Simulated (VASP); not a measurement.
OSZICAR of a VASP run on ZrS2 (1T layered):

### OSZICAR
```
       N       E                     dE             d eps       ncg     rms          rms(c)
DAV:   1     0.178528955361E+03    0.17853E+03   -0.12384E+04   896   0.140E+03
DAV:   2    -0.135581384991E+02   -0.19209E+03   -0.18965E+03  1168   0.321E+02
DAV:   3    -0.229480447399E+02   -0.93899E+01   -0.93753E+01  1584   0.676E+01
DAV:   4    -0.231894634392E+02   -0.24142E+00   -0.24136E+00  1288   0.873E+00
DAV:   5    -0.231930938342E+02   -0.36304E-02   -0.36303E-02  1456   0.101E+00    0.190E+01
DAV:   6    -0.213316334770E+02    0.18615E+01   -0.74265E+00  1080   0.160E+01    0.935E+00
DAV:   7    -0.212696061325E+02    0.62027E-01   -0.70590E-01  1384   0.497E+00    0.393E+00
DAV:   8    -0.212776380072E+02   -0.80319E-02   -0.68040E-02  1240   0.187E+00    0.890E-01
DAV:   9    -0.212779267790E+02   -0.28877E-03   -0.95593E-03  1200   0.703E-01    0.397E-01
DAV:  10    -0.212781535952E+02   -0.22682E-03   -0.17695E-03  1264   0.305E-01    0.169E-01
DAV:  11    -0.212781166106E+02    0.36985E-04   -0.17495E-04  1296   0.973E-02    0.512E-02
DAV:  12    -0.212781456885E+02   -0.29078E-04   -0.60066E-05  1040   0.555E-02    0.237E-02
DAV:  13    -0.212781446327E+02    0.10558E-05   -0.27877E-06  1352   0.952E-03    0.120E-02
DAV:  14    -0.212781449785E+02   -0.34588E-06   -0.22139E-06  1224   0.832E-03    0.171E-03
DAV:  15    -0.212781449629E+02    0.15601E-07   -0.17197E-07   944   0.255E-03
   1 F= -.21958364E+02 E0= -.21958364E+02  d E =-.219584E+02
       N       E                     dE             d eps       ncg     rms          rms(c)
DAV:   1    -0.213109251201E+02   -0.32780E-01   -0.34770E+00   896   0.984E+00    0.132E+00
DAV:   2    -0.213163300510E+02   -0.54049E-02   -0.13861E-01  1088   0.233E+00    0.619E-01
DAV:   3    -0.213155951770E+02    0.73487E-03   -0.37071E-03  1392   0.397E-01    0.389E-01
DAV:   4    -0.213154269736E+02    0.16820E-03   -0.18156E-03  1088   0.265E-01    0.643E-02
DAV:   5    -0.213154090945E+02    0.17879E-04   -0.16784E-04  1120   0.856E-02    0.434E-02
DAV:   6    -0.213154050307E+02    0.40638E-05   -0.42657E-05  1056   0.396E-02    0.178E-02
DAV:   7    -0.213154040898E+02    0.94092E-06   -0.68110E-06  1104   0.164E-02    0.544E-03
DAV:   8    -0.213154040688E+02    0.21002E-07   -0.19355E-07   904   0.312E-03
   2 F= -.21997604E+02 E0= -.21997604E+02  d E =-.392403E-01
       N       E                     dE             d eps       ncg     rms          rms(c)
DAV:   1    -0.213195877024E+02   -0.41836E-02   -0.17006E+00   896   0.688E+00    0.932E-01
DAV:   2    -0.213224845645E+02   -0.28969E-02   -0.69285E-02  1096   0.164E+00    0.419E-01
DAV:   3    -0.213221399563E+02    0.34461E-03   -0.17080E-03  1392   0.271E-01    0.260E-01
DAV:   4    -0.213220479198E+02    0.92036E-04   -0.97575E-04  1080   0.192E-01    0.432E-02
DAV:   5    -0.213220386149E+02    0.93048E-05   -0.91057E-05  1080   0.630E-02    0.292E-02
DAV:   6    -0.213220361390E+02    0.24759E-05   -0.25541E-05  1104   0.299E-02    0.129E-02
DAV:   7    -0.213220355983E+02    0.54069E-06   -0.37895E-06  1120   0.122E-02    0.381E-03
DAV:   8    -0.213220355916E+02    0.66946E-08   -0.75369E-08   616   0.214E-03
   3 F= -.22005228E+02 E0= -.22005228E+02  d E =-.468638E-01
       N       E                     dE             d eps       ncg     rms          rms(c)
DAV:   1    -0.213339050290E+02   -0.11869E-01   -0.62577E-01   896   0.638E+00    0.631E-01
DAV:   2    -0.213251727543E+02    0.87323E-02   -0.38927E-02  1096   0.132E+00    0.335E-01
DAV:   3    -0.213239171178E+02    0.12556E-02   -0.29989E-03  1232   0.389E-01    0.135E-01
DAV:   4    -0.213235845341E+02    0.33258E-03   -0.79028E-04  1208   0.214E-01    0.462E-02
DAV:   5    -0.213235767018E+02    0.78323E-05   -0.91849E-05  1152   0.653E-02    0.198E-02
DAV:   6    -0.213235785372E+02   -0.18354E-05   -0.95856E-06  1152   0.201E-02    0.923E-03
DAV:   7    -0.213235792686E+02   -0.73138E-06   -0.21281E-06  1136   0.987E-03    0.283E-03
DAV:   8    -0.213235793857E+02   -0.11710E-06   -0.12571E-07   744   0.287E-03    0.151E-03
DAV:   9    -0.213235794164E+02   -0.30728E-07   -0.62786E-08   536   0.156E-03
   4 F= -.22008267E+02 E0= -.22008267E+02  d E =-.303917E-02
       N       E                     dE             d eps       ncg     rms          rms(c)
DAV:   1    -0.213262970119E+02   -0.27176E-02   -0.18948E-01   896   0.351E+00    0.348E-01
DAV:   2    -0.213236658637E+02    0.26311E-02   -0.11714E-02  1072   0.723E-01    0.185E-01
DAV:   3    -0.213232870102E+02    0.37885E-03   -0.92361E-04  1232   0.213E-01    0.747E-02
DAV:   4    -0.213231865530E+02    0.10046E-03   -0.24017E-04  1208   0.117E-01    0.253E-02
DAV:   5    -0.213231840899E+02    0.24631E-05   -0.28533E-05  1160   0.360E-02    0.110E-02
DAV:   6    -0.213231846799E+02   -0.58997E-06   -0.31101E-06  1152   0.115E-02    0.505E-03
DAV:   7    -0.213231848888E+02   -0.20897E-06   -0.63148E-07  1088   0.541E-03    0.160E-03
DAV:   8    -0.213231849284E+02   -0.39578E-07   -0.41423E-08   528   0.163E-03
   5 F= -.22008677E+02 E0= -.22008677E+02  d E =-.344884E-02
```

Task: Which electronic solver shows in the log?

Result: It is blocked Davidson (ALGO = Normal, or the opening steps of other solvers). The INCAR had ALGO = Normal.

Task: Can the final energy be trusted as converged?

Result: The calculation finished and met its thresholds. It stopped with EDIFF = 1E-7, NELM = 100, NSW = 30 and EDIFFG = -0.01 after 5 ionic steps (PBE GGA with D3 dispersion (zero damping), plane waves, VASP's PBE PAW potentials (set 64)).

The compound is ZrS2 in the 1T layered structure. This cell is one point of a volume scan, at 0.94 of the reference volume. Symmetry was kept, so distortions that lower it aren't found.
